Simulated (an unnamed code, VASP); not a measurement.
# Bi in two plane-wave programs

One calculation is typed for both programs; each brings its own data sets. How far apart do they land? The cell is taken from a series of runs on this material, whose earlier steps may have relaxed, scaled, displaced or heated it; both programs get it as it stands.

Program: the unnamed code. Level of theory: plane waves, with VASP 6.6.1 beside it; PBE. Results are calculated unless marked as measured.

### 1. Starting point

The cell holds 2 atoms: 2 Bi. Cell: a = 4.384 Å, b = 4.352 Å, c = 27.260 Å, α = 90.0°, β = 90.0°, γ = 120.2°. Vacuum lies along c.

### 2. The unnamed code: zone-centre phonons, PBE, pair 1

The unnamed code runs on its PAW soft_1 files.

Second derivatives magnify differences that forces hide, and they need a tight electronic threshold.

input.yaml reads:

```yaml
crystal:
  lattice:
    - [4.3844706954, 0.0, 0.0]
    - [-2.1922353477, 3.7594683212, 0.0]
    - [0.0, 0.0, 27.26]
  atoms:
    - { symbol: Bi, position: [0.3328197464, 0.6656394927, 0.3983373287] }
    - { symbol: Bi, position: [0.6671802536, 0.3343605073, 0.3353383866] }
  periodic: [true, true, false]
kpoints:
  mp_grid: { grid: [9, 9, 1] }
hamiltonian:
  xc: pbe
  pseudopotentials: { kind: paw, paw: { folder: soft_1 } }
scf:
  occupations: { method: fixed }
output:
  eigenvalues: true
phonons:
  method: dfpt
```

On the command line:

```console
$ dft run input.yaml --threads 4 --pin off --max-ram 16384MiB --backend cpu --events-out ev --progress --plain --runs-dir out
```

Numbers of over 12 decimals in the logs are rounded to 6 here.

Log:

```text
Warning: crystal.symmetry: narrowed to the stabiliser of the run's FFT grids — unitary ops 4 → 2. A phonons.method: dfpt run fills in the rows of the dynamical matrix that it does not solve by its symmetry operations, which is exact only for operations that map its FFT grids onto themselves: filled in by any other, the frequencies could depend on the order in which like atoms are typed, or, by more than the grids' own error, on where the crystal sits among the grids' points. Excluded: 2 operations. The run can therefore solve more perturbations, solve them on more k-points, or both, and cost more. [rest of the remark cut]
Engine: dft, aarch64-unknown-linux-gnu
Pseudopotentials: kind: paw
Pseudopotential: Bi, paw, valence charge 15, recommended cutoff 420 eV (normal), soft_1/Bi.paw
Functional definition: PBE
  parameter kappa = 0.804
  parameter beta = 0.066725
  exchange = pbe_x(kappa = kappa, mu = beta*pi^2/3)
  correlation = pbe_c(beta = beta)
Crystal: 2 atoms, lattice volume = 449.334 Å³
Basis set: ecut = 420 eV, 8845 PW (Γ), exchange–correlation on 60×60×384 points (8 copies of the dense FFT grid, shifted against one another)
Bands: 19, of which v1, the nominal top of the filled ones, is band 15 counted from 1 (14 counted from 0)
Symmetry: 4 space group operations
k-points: 25 of 81 (irreducible under 2 space group operations, time reversal used)
Non-local potential: Bi, projectors of the file, l = 0: 2, l = 1: 2, l = 2: 2, l = 3: 1
PAW form: soft (Blöchl's): semilocal exchange-correlation on the pseudo side does not see the compensation charge
PAW one-centre angular grid: Bi, 590 points (default); XC on 64 Gauss nodes
Initial density: superposition of atomic densities (neutral atoms: chi_scale 0, normalization atom)
Initial wavefunctions: pseudopotential atomic-orbital guess
Functional: x = pbe(κ = 0.804, μ = 0.219515), c = pbe(β = 0.066725)
iter 1 solved again at ethr=8.53e-4 eV; its pass at ethr=3.10e-3 eV (dr2=2.56e-1 eV) is discarded
SCF iter   1: F=—  HF=-24798.296411 eV  |F-HF|=—  |Δ(HF+E_count)|=         —  Δρ=6.38e-3  dr2=2.61e-1  ethr=8.53e-4  ⟨swp⟩=2.0  Hψ=3329  notcnv=0  defer=38
preconditioner: auto → Resta (q_TF=auto, 1.738 Å⁻¹)  ε∞=1.5  [insulator: Δε(μ)=0.613 eV  Ē_g=6.773 eV  n_scr=44 (ndim 8)  ℏωp=5.0 eV  f_vac=0.762  ε∞_Penn≈1.5  vacuum switching on, ρ_ref=3.3e-3 e/Å³]
SCF iter   2: F=—  HF=-24798.252621 eV  |F-HF|=—  |Δ(HF+E_count)|=   4.38e-2  Δρ=3.38e-3  dr2=5.25e-2  ethr=8.53e-4  ⟨swp⟩=2.8  Hψ=647  notcnv=0  defer=48
SCF iter   3: F=—  HF=-24798.247635 eV  |F-HF|=—  |Δ(HF+E_count)|=   4.99e-3  Δρ=6.03e-4  dr2=1.92e-3  ethr=1.75e-4  ⟨swp⟩=3.4  Hψ=1000  notcnv=0  defer=50
SCF iter   4: F=—  HF=-24798.247570 eV  |F-HF|=—  |Δ(HF+E_count)|=   6.49e-5  Δρ=1.63e-4  dr2=9.78e-5  ethr=6.41e-6  ⟨swp⟩=4.2  Hψ=1094  notcnv=0  defer=50
SCF iter   5: F=—  HF=-24798.247617 eV  |F-HF|=—  |Δ(HF+E_count)|=   4.69e-5  Δρ=2.85e-5  dr2=4.98e-6  ethr=3.26e-7  ⟨swp⟩=3.2  Hψ=979  notcnv=0  defer=50
SCF iter   6: F=—  HF=-24798.247620 eV  |F-HF|=—  |Δ(HF+E_count)|=   2.86e-6  Δρ=3.96e-6  dr2=7.85e-8  ethr=1.66e-8  ⟨swp⟩=3.4  Hψ=1013  notcnv=0  defer=49
SCF iter   7: F=—  HF=-24798.247725 eV  |F-HF|=—  |Δ(HF+E_count)|=   1.05e-4  Δρ=9.90e-7  dr2=4.75e-9  ethr=2.62e-10  ⟨swp⟩=3.1  Hψ=988  notcnv=0  defer=49
SCF iter   8: F=—  HF=-24798.247725 eV  |F-HF|=—  |Δ(HF+E_count)|=   1.62e-9  Δρ=2.36e-7  dr2=2.18e-10  ethr=1.58e-11  ⟨swp⟩=2.5  Hψ=877  notcnv=0  defer=49
SCF iter   9: F=-24798.247725 eV  HF=-24798.247725 eV  |F-HF|=3.27e-11  |Δ(HF+E_count)|=  1.78e-10  Δρ=5.26e-8  dr2=1.17e-11  ethr=1.00e-12  ⟨swp⟩=22.3  Hψ=5058  notcnv=0
SCF 1 converged in 9 iterations: F = -24798.247725 eV  dr2 = 1.17e-11
  greatest PAW one-centre occupation: 0.987 electrons in one spin orbital (limit 2), on the Bi atom at site 1 (counted from 0), in its partial waves of l = 2
DFPT response loops at Γ: preconditioner auto → none (the input reference at scf.mixing.eps_inf says where Resta's filter doesn't serve); β = 0.50; Broyden in place of MSR1
SCF converged after 9 iterations
Free energy (F): -24798.247725 eV
Harris-Foulkes:  -24798.247725 eV  (|F-HF|=3.27e-11)
Internal energy: -24798.247725 eV  (E = F + TS)
E sigma→0 (E₀):  -24798.247725 eV
Fermi energy:    -4.186256 eV
--- Per-component energies (eV) ---
  E_band       = -624.317076
  E_kinetic    = 507.176869
  E_local      = -30826.026748  (includes V_loc(G=0)·N_el)
  E_nonlocal   = 815.719000
  E_hartree    = 14864.232160
  E_xc         = -301.228846
  E_vxc        = -259.523247  (∫ρ·V_xc dr)
  E_paw        = -21327.220329  (= ΣΔE_a)
  E_vpaw       = -590.127815  (= ΣTr[D̂ρ^β])
  E_aug_tail   = 0.000419  (compensation charges beyond the density's cutoff)
  E_ewald      = 11469.099751
  E_smearing   = -0.000000  (= −TS)
  E_closure    = 0.000000  (closes the sum)
  Σ components = -24798.247725   (vs F -24798.247725, Δ=0.00e0)
--- Band table (eV; the first three rows and the last of 25) ---
  k-point 0: bands = [... 11 lower, -12.6002, -4.9062, -4.2552, -4.1863, -3.6528, -1.6738 (-1.6738°), -1.6404, -0.3815]
  k-point 1: bands = [... 11 lower, -12.6456, -5.2685, -4.8787, -4.5051, -2.8534, -1.9672, -1.4621, -0.2337]
  k-point 2: bands = [... 11 lower, -12.8201, -6.3368, -4.9893, -4.9391, -3.1763, -1.4686 (-1.4686°), -1.1507, 0.0815]
  k-point 24: bands = [... 11 lower, -13.4117, -6.6773, -6.6510, -5.2878, -2.1077, -2.0794, -1.0440, 0.9783]
  ° read free of the cell's end (the report's vacuum.weakly_bound_levels)
--- Phonons (Γ-DFPT): 6 representative perturbations + reference, on 25 of 81 k-points (Σ response iterations 22) ---
  ASR residual: 1.119e-4 → 0.000e0 eV/Å²; symmetrization residual: 2.144e-5 eV/Å²
  The last average, over the group as it would stand without the narrowing to the FFT grids, took up to 0.000e0 eV/Å² of the zone centre's force constants
  ASR residual per site (eV/Å²): 1.01e-4 1.12e-4
  Γ frequencies (cm⁻¹): 0.00 0.00 0.00 111.00 111.40 138.81
  non-analytic LO–TO correction: not included (Born effective charges unavailable; polar crystals: no LO–TO splitting at Γ)
```

Wall time 32 s (4 threads of Arm Neoverse V2, shared host); peak memory 1.2 GiB.

Reading the cycles: dr2 is the Hartree energy of the density residual (eV), the measure of convergence; HF is the Harris–Foulkes estimate of the energy, which meets the free energy F at convergence.

### 3. VASP: zone-centre phonons, PBE, pair 1

The same cell, functional and mesh now go to VASP, with its own data sets.

Lines of VASP's logs that name or quote its potential files are left out.

INCAR reads:

```
SYSTEM = Bi
PREC = Accurate
ENCUT = 500
EDIFF = 1E-08
NELM = 120
ISMEAR = 0
SIGMA = 0.01
LREAL = .FALSE.
ALGO = Normal
GGA = PE
NBANDS = 21
LORBIT = 11
LWAVE = .FALSE.
LCHARG = .FALSE.
ISIF = 2
IBRION = 8
LASPH = .TRUE.
GGA_COMPAT = .FALSE.
EFERMI = MIDGAP
NELMDL = -8
KPAR = 2
```

POSCAR reads:

```
Bi
1.0
    4.3844706954      0.0000000000      0.0000000000
   -2.1922353477      3.7594683212      0.0000000000
    0.0000000000      0.0000000000     27.2600000000
Bi
2
Direct
    0.3328197464      0.6656394928      0.3983373287
    0.6671802536      0.3343605074      0.3353383866
```

KPOINTS reads:

```
Automatic mesh
0
Gamma
9 9 1
0 0 0
```

PAW data sets: Bi_d (PBE family, release 64).

On the command line:

```console
$ mpirun -np 2 vasp_std
```

Log:

```text
[banner, memory and clock lines left out]
running    2 mpi-ranks, on    1 nodes
 distrk:  each k-point on    1 cores,    2 groups
 distr:  one band on    1 cores,    1 groups

 POSCAR found type information on POSCAR Bi
 POSCAR found :  1 types and       2 ions
 LDA part: xc-table for (Slater+PW92), standard interpolation
 POSCAR, INCAR and KPOINTS ok, starting setup
 FFT: planning ... GRIDC
 FFT: planning ... GRID_SOFT
 FFT: planning ... GRID
 WAVECAR not read
 entering main loop
       N       E                     dE             d eps       ncg     rms          rms(c)
DAV:   1     0.204142243575E+03    0.20414E+03   -0.13291E+04  1490   0.101E+03
DAV:   2     0.818213804961E+01   -0.19596E+03   -0.19285E+03  1196   0.282E+02
DAV:   3    -0.707036544518E+01   -0.15253E+02   -0.15187E+02  1236   0.970E+01
DAV:   4    -0.758586651623E+01   -0.51550E+00   -0.51525E+00  1349   0.186E+01
DAV:   5    -0.760606235538E+01   -0.20196E-01   -0.20196E-01  1481   0.354E+00
DAV:   6    -0.760664534010E+01   -0.58298E-03   -0.58298E-03  1574   0.545E-01
DAV:   7    -0.760666201469E+01   -0.16675E-04   -0.16674E-04  1552   0.743E-02
DAV:   8    -0.760666254406E+01   -0.52937E-06   -0.52915E-06  1611   0.106E-02    0.145E+00
DAV:   9    -0.757557434703E+01    0.31088E-01   -0.18301E-02  1215   0.102E+00    0.896E-01
DAV:  10    -0.755080656690E+01    0.24768E-01   -0.55470E-02  1224   0.158E+00    0.149E-01
DAV:  11    -0.755010358017E+01    0.70299E-03   -0.47939E-03  1233   0.434E-01    0.366E-02
DAV:  12    -0.754987858770E+01    0.22499E-03   -0.31356E-04  1253   0.115E-01    0.255E-02
DAV:  13    -0.754982687004E+01    0.51718E-04   -0.41028E-04  1157   0.110E-01    0.133E-02
DAV:  14    -0.754992471311E+01   -0.97843E-04   -0.45635E-05  1253   0.351E-02    0.894E-03
[...]
DAV:  19    -0.755030723111E+01   -0.35311E-04   -0.28231E-06  1153   0.389E-03    0.464E-04
DAV:  20    -0.755032722350E+01   -0.19992E-04   -0.85268E-07   960   0.194E-03    0.353E-04
DAV:  21    -0.755032914086E+01   -0.19174E-05   -0.20325E-08  1016   0.596E-04    0.156E-04
DAV:  22    -0.755033246336E+01   -0.33225E-05   -0.13400E-07   925   0.867E-04    0.994E-05
DAV:  23    -0.755033291748E+01   -0.45411E-06   -0.80935E-09   981   0.553E-04    0.392E-05
DAV:  24    -0.755033301691E+01   -0.99435E-07    0.12095E-09   961   0.164E-04    0.994E-06
DAV:  25    -0.755033306180E+01   -0.44892E-07    0.21244E-09   888   0.120E-04    0.107E-05
DAV:  26    -0.755033306956E+01   -0.77607E-08    0.26872E-09   826   0.559E-05
   1 F= -.75503331E+01 E0= -.75503331E+01  d E =0.000000E+00
 Linear response reoptimize wavefunctions to high precision
DAV:   1    -0.755033307269E+01   -0.31287E-08    0.27437E-09   838   0.292E-05
DAV:   2    -0.755033307272E+01   -0.29104E-10    0.27685E-09   780   0.101E-05
DAV:   3    -0.755033307274E+01   -0.14552E-10    0.27865E-09   785   0.543E-06
 Linear response DOF=           3
 Linear response progress:
  Degree of freedom:   1/  3
       N       E                     dE             d eps       ncg     rms          rms(c)
RMM:   1    -0.324896568418E+00   -0.32490E+00    0.20581E-01  2297   0.841E+00
RMM:   2    -0.333322041937E+00   -0.84255E-02   -0.23302E-02  2949   0.116E+00    0.409E-02
RMM:   3    -0.333506959669E+00   -0.18492E-03   -0.18027E-03  3117   0.326E-01    0.254E-02
RMM:   4    -0.333391760719E+00    0.11520E-03   -0.14122E-04  3170   0.105E-01    0.579E-03
RMM:   5    -0.333415269693E+00   -0.23509E-04   -0.14598E-05  3127   0.310E-02    0.246E-03
RMM:   6    -0.333434836197E+00   -0.19567E-04    0.10766E-06  3276   0.143E-02    0.881E-04
RMM:   7    -0.333439362596E+00   -0.45264E-05    0.30572E-07  3353   0.577E-03    0.524E-04
RMM:   8    -0.333441485275E+00   -0.21227E-05    0.41053E-08  3294   0.267E-03    0.177E-04
RMM:   9    -0.333439305592E+00    0.21797E-05    0.48957E-07  3370   0.840E-04    0.574E-05
RMM:  10    -0.333438702210E+00    0.60338E-06    0.13466E-07  3387   0.335E-04    0.202E-05
RMM:  11    -0.333438905520E+00   -0.20331E-06   -0.44249E-07  3336   0.162E-04    0.804E-06
RMM:  12    -0.333438948113E+00   -0.42593E-07   -0.22280E-08  3381   0.900E-05    0.368E-06
RMM:  13    -0.333438980607E+00   -0.32494E-07    0.61533E-08  3336   0.521E-05    0.166E-06
RMM:  14    -0.333439012746E+00   -0.32138E-07   -0.41428E-08  3317   0.320E-05    0.101E-06
RMM:  15    -0.333439033549E+00   -0.20804E-07   -0.21676E-09  3248   0.189E-05    0.417E-07
RMM:  16    -0.333439037269E+00   -0.37200E-08   -0.11297E-08  3072   0.110E-05    0.290E-07
 first order change of Fermi-energy  -0.33349E-03
 force on displaced ion       1 direction 1 :  -4.732   0.001   0.001
 Linear response progress:
  Degree of freedom:   2/  3
       N       E                     dE             d eps       ncg     rms          rms(c)
RMM:   1    -0.324649617441E+00   -0.32465E+00    0.21078E-01  1401   0.843E+00
RMM:   2    -0.333072649329E+00   -0.84230E-02   -0.23242E-02  1800   0.116E+00    0.407E-02
RMM:   3    -0.333264265030E+00   -0.19162E-03   -0.18034E-03  1900   0.325E-01    0.254E-02
RMM:   4    -0.333145798064E+00    0.11847E-03   -0.14156E-04  1945   0.105E-01    0.588E-03
RMM:   5    -0.333171384317E+00   -0.25586E-04   -0.30602E-05  1888   0.309E-02    0.248E-03
RMM:   6    -0.333187908745E+00   -0.16524E-04    0.16930E-05  1993   0.144E-02    0.888E-04
RMM:   7    -0.333195388565E+00   -0.74798E-05   -0.85255E-06  2021   0.581E-03    0.534E-04
RMM:   8    -0.333197167753E+00   -0.17792E-05   -0.44246E-06  2001   0.260E-03    0.179E-04
RMM:   9    -0.333193842036E+00    0.33257E-05    0.55839E-06  2035   0.793E-04    0.495E-05
RMM:  10    -0.333193625870E+00    0.21617E-06    0.34250E-06  2079   0.326E-04    0.220E-05
RMM:  11    -0.333193884394E+00   -0.25852E-06    0.22615E-06  2035   0.153E-04    0.826E-06
RMM:  12    -0.333194075087E+00   -0.19069E-06    0.14177E-06  2040   0.910E-05    0.380E-06
RMM:  13    -0.333194182577E+00   -0.10749E-06    0.79324E-07  2039   0.521E-05    0.149E-06
RMM:  14    -0.333194222762E+00   -0.40185E-07    0.37977E-07  1996   0.301E-05    0.810E-07
RMM:  15    -0.333194255712E+00   -0.32951E-07    0.17481E-07  1798   0.172E-05    0.339E-07
RMM:  16    -0.333194271564E+00   -0.15852E-07    0.67852E-08  1604   0.956E-06    0.216E-07
RMM:  17    -0.333194282018E+00   -0.10454E-07   -0.31576E-09  1591   0.622E-06    0.131E-07
RMM:  18    -0.333194280445E+00    0.15727E-08   -0.85032E-09  1409   0.399E-06    0.706E-08
 first order change of Fermi-energy  -0.91337E+00
 force on displaced ion       1 direction 2 :  -0.000  -4.770   0.069
 Linear response progress:
  Degree of freedom:   3/  3
       N       E                     dE             d eps       ncg     rms          rms(c)
RMM:   1    -0.361410776738E+00   -0.36141E+00    0.25063E-01  1399   0.854E+00
RMM:   2    -0.370381090217E+00   -0.89703E-02   -0.23572E-02  1807   0.118E+00    0.551E-02
RMM:   3    -0.370313852679E+00    0.67238E-04   -0.17983E-03  1909   0.341E-01    0.320E-02
RMM:   4    -0.370076146861E+00    0.23771E-03   -0.23600E-04  1916   0.131E-01    0.120E-02
RMM:   5    -0.370062656609E+00    0.13490E-04   -0.50236E-05  2030   0.468E-02    0.551E-03
RMM:   6    -0.370109389283E+00   -0.46733E-04   -0.35739E-05  2022   0.169E-02    0.171E-03
RMM:   7    -0.370127144388E+00   -0.17755E-04   -0.18607E-05  2060   0.748E-03    0.923E-04
RMM:   8    -0.370142440873E+00   -0.15296E-04   -0.49511E-06  1714   0.425E-03    0.421E-04
RMM:   9    -0.370149161034E+00   -0.67202E-05    0.10381E-05  1942   0.252E-03    0.297E-04
RMM:  10    -0.370154711888E+00   -0.55509E-05    0.76420E-06  1798   0.148E-03    0.144E-04
RMM:  11    -0.370157170878E+00   -0.24590E-05    0.70506E-06  2049   0.919E-04    0.942E-05
RMM:  12    -0.370158394466E+00   -0.12236E-05    0.31358E-06  1773   0.638E-04    0.485E-05
RMM:  13    -0.370158921062E+00   -0.52660E-06    0.20520E-06  2140   0.387E-04    0.359E-05
RMM:  14    -0.370159120618E+00   -0.19956E-06    0.12063E-06  1774   0.245E-04    0.274E-05
RMM:  15    -0.370159251654E+00   -0.13104E-06    0.18901E-06  1865   0.120E-04    0.152E-05
RMM:  16    -0.370159573703E+00   -0.32205E-06    0.67053E-07  2056   0.101E-04    0.596E-06
RMM:  17    -0.370159652651E+00   -0.78948E-07    0.57303E-07  2053   0.510E-05    0.380E-06
RMM:  18    -0.370159662377E+00   -0.97262E-08    0.34308E-07  2058   0.398E-05    0.282E-06
RMM:  19    -0.370159661307E+00    0.10699E-08    0.19348E-07  2088   0.218E-05    0.853E-07
RMM:  20    -0.370159675506E+00   -0.14199E-07    0.20835E-07  2044   0.111E-05    0.407E-07
RMM:  21    -0.370159684356E+00   -0.88493E-08    0.10781E-07  1874   0.722E-06    0.202E-07
RMM:  22    -0.370159692320E+00   -0.79642E-08    0.80125E-08  1757   0.439E-06    0.110E-07
 first order change of Fermi-energy   0.24395E+01
 force on displaced ion       1 direction 3 :   0.000   0.064  -7.463
 Linear response finished
```

(Continued in part 2 of 2.)

[Lines on the potential files, build, host, timing and source positions are cut from VASP's logs without a mark.]

[Logs are printed without paths, hosts, clocks, repeated set-up lines and the standing remarks that a program may print on its own settings, such as how far it seeks lower states.]

[Hosts, paths, dates, database ids (printed as entryN), source tags and the programs' standing remarks are cut or masked in the printed files.]

[VASP runs that did not converge can be left out without a line of their own.]
